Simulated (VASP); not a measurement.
Crystal: Cs2GeCl.

```xyz
4
Lattice="5.2781 0.0000 0.0000 0.0000 5.2781 0.0000 0.0000 0.0000 4.9962" Properties=species:S:1:pos:R:3 pbc="T T T"
Cs    0.0000    2.6391    2.4981
Cs    2.6391    0.0000    2.4981
Ge    2.6391    2.6391    0.0000
Cl    0.0000    0.0000    0.0000
```

The cell was built by a generator and needn't be a form met in nature.

```yaml
Program: VASP 6.6.1
Task: relaxation of cell and atoms
Functional: PBE
Potentials_or_basis: VASP PAW PBE potentials, release 64 (Cs_sv, Ge_d, Cl)
Cutoff: 600 eV
k_mesh: 5 × 5 × 6
Occupations: gaussian, width 0.05 eV
Spin: no spin polarisation
```

At the start: pressure 2.0 GPa; volume 34.80 Å³/atom.

Problem. How do energy, volume and symmetry change on relaxing?

Solution. Over 13 steps the energy falls by 214.6 meV/atom and the volume is 39.05 Å³/atom (+12.2 %); space group P4/mmm (No. 123, to 0.05 Å).

The path:
| step | energy change (eV) | largest force (eV/Å) | pressure (GPa) | volume (Å³) |
| --- | --- | --- | --- | --- |
| 1 | 0.0000 | 0.0000 | 1.98 | 139.19 |
| 2 | -0.1726 | 0.0000 | 0.93 | 147.93 |
| 3 | -0.4223 | 0.0000 | -0.63 | 171.38 |
| 4 | -0.2941 | 0.0000 | -1.80 | 221.56 |
| 5 | -0.4632 | 0.0000 | -1.25 | 187.31 |
| 6 | -0.6414 | 0.0000 | -1.29 | 185.06 |
| 7 | -0.7212 | 0.0000 | -1.27 | 182.71 |
| 8 | -0.7261 | 0.0000 | -1.03 | 175.96 |
| 9 | -0.7512 | 0.0000 | -1.23 | 180.64 |
| 10 | -0.8447 | 0.0000 | -0.53 | 164.19 |
| 11 | -0.8582 | 0.0000 | -0.05 | 156.85 |
| 12 | -0.8583 | 0.0000 | 0.00 | 156.22 |
| 13 | -0.8584 | 0.0000 | 0.00 | 156.20 |

Final structure:
```
CELL_PARAMETERS angstrom
6.34310 0.00000 0.00000
0.00000 6.34310 0.00000
0.00000 0.00000 3.88227
ATOMIC_POSITIONS crystal
Cs 0.00000 0.50000 0.50000
Cs 0.50000 0.00000 0.50000
Ge 0.50000 0.50000 0.00000
Cl 0.00000 0.00000 0.00000
```

Caveat: an odd number of electrons without spin polarisation forces a metal; a magnetic or distorted state may lie lower.

Run time: the PBE cell relaxation behind this (4 atoms in its input) took 17 min on one MPI rank of Intel Xeon Platinum 8375C (Ice Lake). Command: `mpirun -np 1 vasp_std > vasp.out`. The host was shared with other jobs.
